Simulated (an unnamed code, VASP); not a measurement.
**Cross-check of GaP (GaP(110)) between VASP and the unnamed code**

One calculation is typed for both programs; each brings its own data sets and cutoff. How far apart do they land? The structure shown is the end of the VASP relaxation below.

Main program and level: unnamed code; plane waves, with VASP 6.6.1 beside it; single point at PBE and band structure at PBE.

**1. Set-up**

The cell holds 18 atoms: 9 Ga and 9 P. Its edges and angles: a = 3.796 Å, b = 5.368 Å, c = 31.943 Å, α = 90.0°, β = 90.0°, γ = 90.0°. It derives from GaP. As first built, before any earlier steps moved the atoms: 9 layers, strained by -3 % in the plane. Vacuum lies along c.

**2. VASP: relaxation, PBE**

This run makes the geometry at which the two programs are then compared.

Lines of VASP's logs that name or quote its potential files are left out.

File INCAR:

```
SYSTEM = GaP
PREC = Normal
ENCUT = 320
EDIFF = 1E-05
NELM = 120
ISMEAR = 0
SIGMA = 0.03
LREAL = Auto
ALGO = Fast
GGA = PE
NBANDS = 54
LORBIT = 11
LWAVE = .FALSE.
LCHARG = .FALSE.
KPAR = 2
NCORE = 2
IBRION = 2
NSW = 60
ISIF = 2
EDIFFG = -0.03
POTIM = 0.4
MAXMIX = 40
IDIPOL = 3
LDIPOL = .TRUE.
DIPOL = 0.5 0.5 0.5
```

File POSCAR:

```
GaP
1.0
    3.7956715778      0.0000000000      0.0000000000
    0.0000000000      5.3678902236      0.0000000000
    0.0000000000      0.0000000000     31.9429714936
Ga P
9 9
Direct
    0.0000000000      0.0000000000      0.2504463300
    0.5000000000      0.5000000000      0.3128347500
    0.0000000000      0.0000000000      0.3752231700
    0.5000000000      0.5000000000      0.4376115800
    0.0000000000      0.0000000000      0.5000000000
    0.5000000000      0.5000000000      0.5623884200
    0.0000000000      0.0000000000      0.6247768300
    0.5000000000      0.5000000000      0.6871652500
    0.0000000000      0.0000000000      0.7495536700
    0.0000000000      0.7500000000      0.3128347500
    0.5000000000      0.2500000000      0.2504463300
    0.0000000000      0.7500000000      0.4376115800
    0.5000000000      0.2500000000      0.3752231700
    0.0000000000      0.7500000000      0.5623884200
    0.5000000000      0.2500000000      0.5000000000
    0.0000000000      0.7500000000      0.6871652500
    0.5000000000      0.2500000000      0.6247768300
    0.5000000000      0.2500000000      0.7495536700
```

File KPOINTS:

```
Automatic mesh
0
Gamma
6 5 1
0 0 0
```

The projector-augmented-wave data sets are Ga and P (PBE family, release 64).

Run with:

```bash
mpirun -np 4 vasp_std
```

Numbers of over 12 decimals in the logs are rounded to 6 here.

The log of the run:

```text
[banner, memory and clock lines left out]
running    4 mpi-ranks, on    1 nodes
 distrk:  each k-point on    2 cores,    2 groups
 distr:  one band on    2 cores,    1 groups

 POSCAR found type information on POSCAR GaP
 POSCAR found :  2 types and      18 ions
 LDA part: xc-table for (Slater+PW92), standard interpolation
 POSCAR, INCAR and KPOINTS ok, starting setup
 FFT: planning ... GRIDC
 FFT: planning ... GRID_SOFT
 FFT: planning ... GRID
 WAVECAR not read
 entering main loop
       N       E                     dE             d eps       ncg     rms          rms(c)
DAV:   1     0.292550212733E+03    0.29255E+03   -0.19373E+04  1320   0.702E+02
DAV:   2    -0.470779256482E+02   -0.33963E+03   -0.32640E+03  1726   0.157E+02
DAV:   3    -0.804515051457E+02   -0.33374E+02   -0.32923E+02  1544   0.505E+01
DAV:   4    -0.817935119824E+02   -0.13420E+01   -0.13368E+01  1864   0.114E+01
DAV:   5    -0.818342948028E+02   -0.40783E-01   -0.40755E-01  1762   0.190E+00    0.153E+01
RMM:   6    -0.787532455600E+02    0.30810E+01   -0.40031E+00  1296   0.448E+00    0.908E+00
RMM:   7    -0.784013395425E+02    0.35191E+00   -0.47843E+00  1296   0.486E+00    0.271E+00
RMM:   8    -0.782993243612E+02    0.10202E+00   -0.88716E-01  1297   0.249E+00    0.695E-01
RMM:   9    -0.782693713119E+02    0.29953E-01   -0.80794E-02  1327   0.881E-01    0.287E-01
RMM:  10    -0.782719239487E+02   -0.25526E-02   -0.26168E-02  1556   0.410E-01    0.228E-01
RMM:  11    -0.782714509289E+02    0.47302E-03   -0.41890E-03  1305   0.183E-01    0.709E-02
RMM:  12    -0.782719785452E+02   -0.52762E-03   -0.13580E-03  1383   0.106E-01    0.495E-02
RMM:  13    -0.782723072803E+02   -0.32874E-03   -0.36309E-04  1373   0.512E-02    0.226E-02
RMM:  14    -0.782725343436E+02   -0.22706E-03   -0.17385E-04  1205   0.316E-02    0.132E-02
RMM:  15    -0.782726671780E+02   -0.13283E-03   -0.70171E-05  1037   0.181E-02    0.973E-03
RMM:  16    -0.782727554455E+02   -0.88268E-04   -0.26669E-05   942   0.121E-02    0.114E-02
RMM:  17    -0.782728166482E+02   -0.61203E-04   -0.19180E-05   916   0.970E-03    0.595E-03
RMM:  18    -0.782728269016E+02   -0.10253E-04   -0.11973E-05   895   0.612E-03    0.300E-03
RMM:  19    -0.782728710440E+02   -0.44142E-04   -0.37420E-06   758   0.429E-03    0.350E-03
RMM:  20    -0.782728844949E+02   -0.13451E-04   -0.17459E-06   617   0.315E-03    0.234E-03
RMM:  21    -0.782729078571E+02   -0.23362E-04   -0.10418E-06   533   0.274E-03    0.914E-04
RMM:  22    -0.782729112805E+02   -0.34235E-05   -0.19391E-07   459   0.215E-03
   1 F= -.78272911E+02 E0= -.78272911E+02  d E =-.782729E+02
[... from here on, the cycles between the ionic steps are left out ...]
   2 F= -.78677308E+02 E0= -.78677308E+02  d E =-.404397E+00
  13 F= -.79670551E+02 E0= -.79670551E+02  d E =-.583579E-02
  14 F= -.79670801E+02 E0= -.79670801E+02  d E =-.608587E-02
  15 F= -.79673466E+02 E0= -.79673466E+02  d E =-.266527E-02
  16 F= -.79673523E+02 E0= -.79673523E+02  d E =-.272236E-02
  17 F= -.79675577E+02 E0= -.79675577E+02  d E =-.205447E-02
  18 F= -.79676070E+02 E0= -.79676070E+02  d E =-.254727E-02
  19 F= -.79677293E+02 E0= -.79677293E+02  d E =-.122240E-02
  20 F= -.79677298E+02 E0= -.79677298E+02  d E =-.122752E-02
  21 F= -.79677679E+02 E0= -.79677679E+02  d E =-.381120E-03
  22 F= -.79677690E+02 E0= -.79677690E+02  d E =-.392295E-03
 curvature:  -2.97 expect dE=-0.615E-03 dE for cont linesearch -0.106E-06
 trial: gam= 0.47329 g(F)=  0.207E-03 g(S)=  0.000E+00 ort =-0.585E-05 (trialstep = 0.244E+01)
 search vector abs. value=  0.418E-03
 bond charge predicted
       N       E                     dE             d eps       ncg     rms          rms(c)
DAV:   1    -0.796777968535E+02   -0.11082E-03   -0.24685E-02  1308   0.465E-01    0.731E-02
RMM:   2    -0.796777565183E+02    0.40335E-04   -0.14291E-03  1297   0.132E-01    0.680E-02
RMM:   3    -0.796777459542E+02    0.10564E-04   -0.28910E-04  1312   0.604E-02    0.304E-02
RMM:   4    -0.796777619710E+02   -0.16017E-04   -0.10244E-04  1333   0.336E-02    0.209E-02
RMM:   5    -0.796778634827E+02   -0.10151E-03   -0.22349E-05   937   0.163E-02    0.169E-02
RMM:   6    -0.796779204697E+02   -0.56987E-04   -0.14985E-05   915   0.103E-02    0.578E-03
RMM:   7    -0.796779298005E+02   -0.93308E-05   -0.43517E-06   855   0.583E-03
  23 F= -.79677930E+02 E0= -.79677930E+02  d E =-.239775E-03
 trial-energy change:   -0.000240  1 .order   -0.000238   -0.000497    0.000021
 step:   2.3394(harm=  2.3394)  dis= 0.00266  next Energy=   -79.677929 (dE=-0.239E-03)
 reached required accuracy - stopping structural energy minimisation
```

OUTCAR, selected parts (step 2):

```text
ion  position               nearest neighbor table
   1  0.000  0.000  0.250-  11 2.32  11 2.32  10 2.40
   2  0.500  0.500  0.313-  10 2.32  10 2.32  13 2.40  11 2.40
   3  0.000  0.000  0.375-  13 2.32  13 2.32  12 2.40  10 2.40
   4  0.500  0.500  0.438-  12 2.32  12 2.32  13 2.40  15 2.40
   5  0.000  0.000  0.500-  15 2.32  15 2.32  12 2.40  14 2.40
   6  0.500  0.500  0.562-  14 2.32  14 2.32  17 2.40  15 2.40
   7  0.000  0.000  0.625-  17 2.32  17 2.32  14 2.40  16 2.40
   8  0.500  0.500  0.687-  16 2.32  16 2.32  18 2.40  17 2.40
   9  0.000  0.000  0.750-  18 2.32  18 2.32  16 2.40
  10  0.000  0.750  0.313-   2 2.32   2 2.32   3 2.40   1 2.40
  11  0.500  0.250  0.250-   1 2.32   1 2.32   2 2.40
  12  0.000  0.750  0.438-   4 2.32   4 2.32   3 2.40   5 2.40
  13  0.500  0.250  0.375-   3 2.32   3 2.32   4 2.40   2 2.40
  14  0.000  0.750  0.562-   6 2.32   6 2.32   7 2.40   5 2.40
  15  0.500  0.250  0.500-   5 2.32   5 2.32   6 2.40   4 2.40
  16  0.000  0.750  0.687-   8 2.32   8 2.32   9 2.40   7 2.40
  17  0.500  0.250  0.625-   7 2.32   7 2.32   6 2.40   8 2.40
  18  0.500  0.250  0.750-   9 2.32   9 2.32   8 2.40

  LATTYP: Found a simple orthorhombic cell.
 ALAT       =     3.7956715778
 B/A-ratio  =     1.4142135624
 C/A-ratio  =     8.4156310257

 Subroutine GETGRP returns: Found  4 space group operations
 (whereof  4 operations were pure point group operations)

The static configuration has the point symmetry C_2v.

 Found     12 irreducible k-points:

   k-points           NKPTS =     12   k-points in BZ     NKDIM =     12   number of bands    NBANDS=     54

   dimension x,y,z NGX =    18 NGY =   24 NGZ =  140
   dimension x,y,z NGXF=    36 NGYF=   48 NGZF=  280

   ENCUT  =  320.0 eV  23.52 Ry    4.85 a.u.   5.54  7.83 46.59*2*pi/ulx,y,z

   NELECT =      72.0000    total number of electrons

 k-points in reciprocal lattice and weights: Automatic mesh
   0.00000000  0.00000000  0.00000000       0.033
   0.16666667  0.00000000  0.00000000       0.067
   0.33333333  0.00000000  0.00000000       0.067
   0.50000000  0.00000000  0.00000000       0.033
   0.00000000  0.20000000  0.00000000       0.067
   0.16666667  0.20000000  0.00000000       0.133
   0.33333333  0.20000000  0.00000000       0.133
   0.50000000  0.20000000  0.00000000       0.067
   0.00000000  0.40000000  0.00000000       0.067
   0.16666667  0.40000000  0.00000000       0.133
   0.33333333  0.40000000  0.00000000       0.133
   0.50000000  0.40000000  0.00000000       0.067

 dipolmoment           0.000000      0.000000     -0.000000 electrons x Angstroem

 average (electrostatic) potential at core
       1 -17.7127       2 -17.4681       3 -17.4431       4 -17.4503       5 -17.4342
       6 -17.4503       7 -17.4431       8 -17.4681       9 -17.7127      10 -88.4796
      11 -88.0846      12 -88.4083      13 -88.3897      14 -88.4083      15 -88.4013
      16 -88.4796      17 -88.3897      18 -88.0846

 E-fermi :  -0.1257

 k-point     1 :       0.0000    0.0000    0.0000
  band No.  band energies     occupation
    ...
     32      -0.8441      2.00000
     33      -0.6283      2.00000
     34      -0.6105      2.00000
     35      -0.3904      2.00000
     36      -0.2744      2.00000
     37       1.0674      0.00000
     38       1.4248      0.00000
     39       1.6533      0.00000
     40       1.6735      0.00000
     41       1.7454      0.00000
    ...

 k-point     2 :       0.1667    0.0000    0.0000
  band No.  band energies     occupation
    ...
     32      -1.6065      2.00000
     33      -1.3724      2.00000
     34      -1.2952      2.00000
     35      -0.9830      2.00000
     36      -0.9275      2.00000
     37       1.2632      0.00000
     38       1.7757      0.00000
     39       1.9241      0.00000
     40       2.5097      0.00000
     41       2.5156      0.00000
    ...

 k-point     3 :       0.3333    0.0000    0.0000
  band No.  band energies     occupation
    ...
     32      -2.2055      2.00000
     33      -2.0302      2.00000
     34      -1.7832      2.00000
     35      -1.4891      2.00000
     36      -1.2504      2.00000
     37       1.0589      0.00000
     38       1.2040      0.00000
     39       1.6887      0.00000
     40       1.8401      0.00000
     41       2.1336      0.00000
    ...

  Total       11.4402131      7.2692814     -0.5139037      0.0000000      0.0000000      0.0000000
  in kB       28.1628841     17.8951150     -1.2650996      0.0000000      0.0000000      0.0000000
  external PRESSURE =      14.9309665 kB  Pullay stress =       0.0000000 kB

  energy-cutoff  :      320.00
  volume of cell :      650.83
      direct lattice vectors                 reciprocal lattice vectors
     3.795671578  0.000000000  0.000000000     0.263457989  0.000000000  0.000000000
     0.000000000  5.367890224  0.000000000     0.000000000  0.186292930  0.000000000
     0.000000000  0.000000000 31.942971494     0.000000000  0.000000000  0.031305791

 POSITION                                       TOTAL-FORCE (eV/Angst)
 -----------------------------------------------------------------------------------
      0.00000      0.30216      8.39903         0.000000      0.001779      0.001217
      1.89784      2.57550      9.88012        -0.000000     -0.008543      0.017388
      0.00000      5.29223     12.01014        -0.000000      0.002523     -0.004829
      1.89784      2.60234     13.95899        -0.000000     -0.001566      0.001178
      0.00000      5.29828     15.97149        -0.000000     -0.001691     -0.000000
      1.89784      2.60234     17.98398        -0.000000     -0.001566     -0.001178
      0.00000      5.29223     19.93283        -0.000000      0.002523      0.004829
      1.89784      2.57550     22.06285        -0.000000     -0.008543     -0.017388
      0.00000      0.30216     23.54394         0.000000      0.001779     -0.001217
      0.00000      3.97093     10.01506        -0.000000      0.001580      0.006715
      1.89784      1.47283      7.73917         0.000000      0.006222      0.004479
      0.00000      3.98642     13.98692        -0.000000     -0.003105     -0.004287
      1.89784      1.31771     11.94545        -0.000000      0.002183     -0.011997
      0.00000      3.98642     17.95605         0.000000     -0.003105      0.004287
      1.89784      1.31444     15.97149        -0.000000     -0.000454     -0.000000
      0.00000      3.97093     21.92791        -0.000000      0.001580     -0.006715
      1.89784      1.31771     19.99753        -0.000000      0.002183      0.011997
      1.89784      1.47283     24.20380         0.000000      0.006222     -0.004479
 -----------------------------------------------------------------------------------
    total drift:                               -0.000000     -0.033767      0.000008

  FREE ENERGIE OF THE ION-ELECTRON SYSTEM (eV)
  ---------------------------------------------------
  free  energy   TOTEN  =       -79.6779298005 eV

  energy  without entropy=      -79.6779298005  energy(sigma->0) =      -79.67792980

 reached required accuracy - stopping structural energy minimisation

 vacuum level on the upper side and lower side of the slab         4.532         4.532

 total charge
# of ion       s       p       d       tot
------------------------------------------
    1        1.137   1.098   0.134   2.369
    2        1.068   1.238   0.164   2.470
    3        1.073   1.271   0.167   2.511
    4        1.072   1.267   0.167   2.506
    5        1.073   1.278   0.169   2.520
    6        1.072   1.267   0.167   2.506
    7        1.073   1.271   0.167   2.511
    8        1.068   1.238   0.164   2.470
    9        1.137   1.098   0.134   2.369
   10        1.027   1.522   0.000   2.549
   11        1.075   1.425   0.000   2.500
   12        1.024   1.530   0.000   2.553
   13        1.026   1.517   0.000   2.543
   14        1.024   1.530   0.000   2.553
   15        1.024   1.525   0.000   2.549
   16        1.027   1.522   0.000   2.549
   17        1.026   1.517   0.000   2.543
   18        1.075   1.425   0.000   2.500
--------------------------------------------------
tot         19.103  24.536   1.433  45.072

[... 3 further parts left out ...]
```

CONTCAR:

```
GaP
   1.00000000000000
     3.7956715777999999    0.0000000000000000    0.0000000000000000
     0.0000000000000000    5.3678902235999999    0.0000000000000000
     0.0000000000000000    0.0000000000000000   31.9429714936000018
  Ga              P
     9     9
Direct
     0.0000000000000000    0.0562898399591526    0.2629382932782596
     0.5000000000000000    0.4797982728249900    0.3093051115378297
     0.0000000000000000    0.9859058633769996    0.3759868409066915
     0.5000000000000000    0.4847981672339470    0.4369971307544123
     0.0000000000000000    0.9870328741707253    0.5000000000000000
     0.5000000000000000    0.4847981672339470    0.5630028692455877
     0.0000000000000000    0.9859058633769996    0.6240131590933087
     0.5000000000000000    0.4797982728249900    0.6906948884621706
     0.0000000000000000    0.0562898399591526    0.7370617067217402
     0.0000000000000000    0.7397553696072506    0.3135293534687628
     0.5000000000000000    0.2743772560630422    0.2422807539871012
     0.0000000000000000    0.7426426994916399    0.4378717303379141
     0.5000000000000000    0.2454806070563173    0.3739616169611077
     0.0000000000000000    0.7426426994916399    0.5621282696620860
     0.5000000000000000    0.2448709746025965    0.5000000000000000
     0.0000000000000000    0.7397553696072506    0.6864706465312372
     0.5000000000000000    0.2454806070563173    0.6260383830388924
     0.5000000000000000    0.2743772560630422    0.7577192460128988
```

The data set Ga keeps the semicore shell frozen, which is cheaper and a little less accurate. The run keeps the 4 symmetry operations of its start, so it cannot find a distortion of lower symmetry.

(Part 1 of 3 ends here.)

[Lines on the potential files, build, host, timing and source positions are cut from VASP's logs without a mark.]

[Logs are printed without paths, hosts, clocks, repeated set-up lines and the standing remarks that a program may print on its own settings, such as how far it seeks lower states.]

[Hosts, paths, dates, database ids (printed as entryN), source tags and the programs' standing remarks are cut or masked in the printed files.]
